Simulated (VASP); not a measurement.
Input:

```
CELL_PARAMETERS angstrom
      3.23900     0.00000     0.00000
      0.00000     3.23900     0.00000
      0.00000     0.00000     3.23900
ATOMIC_POSITIONS crystal
  Be 0.00634 0.49949 0.49939
  Be 0.49241 0.00658 0.50304
  Be 0.49539 0.50074 0.99352
  Fe 0.00586 0.99318 0.00404
```

All values below come from PBEsol GGA, VASP's PBE PAW potentials (set 64) (plane waves; VASP). Settings: 300 eV cut-off, 6×6×6 Γ-centred mesh, Gaussian smearing of 0.20 eV, potentials Be Fe.

At this cut-off the stress carries a Pulay error, which pulls relaxed volumes low. The run has a spin-polarised start.

### Question
The ions, cell shape and volume are relaxed. What does this cell relax into?

### Answer

```
CELL_PARAMETERS angstrom
      3.21923     0.00017    -0.00007
      0.00017     3.21953    -0.00001
     -0.00007    -0.00001     3.21934
ATOMIC_POSITIONS crystal
  Be 0.99991 0.50004 0.49996
  Be 0.50002 0.99991 0.49997
  Be 0.50002 0.50004 0.00009
  Fe 0.00005 0.00002 0.99998
```
Space group Pm-3m (221), at a tolerance of 0.03 Å. The cell ends with 1.54 μB, on the sites -0.02 -0.02 -0.02 1.55 μB.

### Question
How do energy and volume change from the first to the last step?

### Answer
The energy (σ→0) changes by -6.9 meV/atom and the volume by -1.8 %, in 6 ionic steps.

| step | E(σ→0) (eV) | max force (eV/Å) | pressure (GPa) | volume (Å³) |
|---|---|---|---|---|
| 1 | -21.7395 | 0.580 | -2.52 | 33.98 |
| 2 | -21.7642 | 0.158 | 0.19 | 33.33 |
| 3 | -21.7647 | 0.119 | 0.77 | 33.22 |
| 4 | -21.7667 | 0.048 | 0.02 | 33.37 |
| 5 | -21.7669 | 0.047 | -0.30 | 33.43 |
| 6 | -21.7670 | 0.004 | 0.03 | 33.37 |

The structure comes from a computed database's Be3Fe entry; how it stands against other phases isn't given here. In the starting cell atoms are displaced from their ideal sites. This run relaxes it. The k-mesh is coarse (spacing up to 0.33 per Å, 2π included), so the numbers may not be converged in it. The run is one of a series of settings (EDIFFG = -0.01, IBRION = 2, ISIF = 3, NSW = 50 against the base run), some of them coarse on purpose.
